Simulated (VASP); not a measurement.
A VASP calculation is set up with these files.

**POSCAR**
```
PbI2
1.0
  2.2301445058   1.2875741909   6.8703948911
 -2.2301445058   1.2875741909   6.8703948911
  0.0000000000  -2.5751492825   6.8703948799
Pb I
1 2
Cart
  0.0000000000   0.0000000000   0.0000000000
 -0.0000000000  -0.0000006825  15.6169759228
 -0.0000000000  -0.0000002182   4.9942087393
```

**INCAR**
```
SYSTEM = PbI2
PREC = Accurate
ENCUT = 400
EDIFF = 1E-6
NELM = 100
ALGO = Normal
LREAL = .FALSE.
LASPH = .TRUE.
ISMEAR = 0
SIGMA = 0.05
LMAXMIX = 4
LWAVE = .FALSE.
LCHARG = .FALSE.
IBRION = 2
ISIF = 3
NSW = 60
EDIFFG = -0.02
```

File KPOINTS:
```
Automatic mesh
0
G
  5 5 5
0 0 0
```

POTCAR, in this order: Pb_d I (LDA.64 set). Program: vasp_std.

**Question.** Translate this LDA calculation to the unnamed code.

**Answer.** One equivalent input (not run):
Unnamed-code input:
```yaml
crystal:
  lattice:
    - [2.2301445, 1.2875742, 6.8703949]
    - [-2.2301445, 1.2875742, 6.8703949]
    - [0.0000000, -2.5751493, 6.8703949]
  atoms:
    - { symbol: Pb, position: [0.0000000, 0.0000000, 0.0000000] }
    - { symbol: I, position: [0.7576942, 0.7576942, 0.7576942] }
    - { symbol: I, position: [0.2423058, 0.2423058, 0.2423058] }
kpoints:
  mp_grid: { grid: [5, 5, 5] }
hamiltonian:
  xc: lda
  pseudopotentials: { kind: paw }
scf:
  occupations: { method: gaussian, width: 0.05 }
  max_iter: 100
relax:
  max_steps: 60
  f_tol: 0.02
  cell: {}
output: { forces: true, stress: true, eigenvalues: true }
```
What does not carry over: each code has its own PAW files, so the cut-off isn't converted (ENCUT is set for VASP's; basis.ecutwfc is left out, and the unnamed code then takes the one that its files recommend); the unnamed code stops its SCF on the density residual and VASP on the energy change (EDIFF); the unnamed code's lda is the Perdew-Wang form, while the LDA potentials of VASP carry Perdew-Zunger's.

The structure comes from a computed database's PbI2 entry (R-3m); how it stands against other phases isn't given here. This run relaxes it. Symmetry was kept, so distortions that lower it aren't found. The start is the result of an earlier pass.
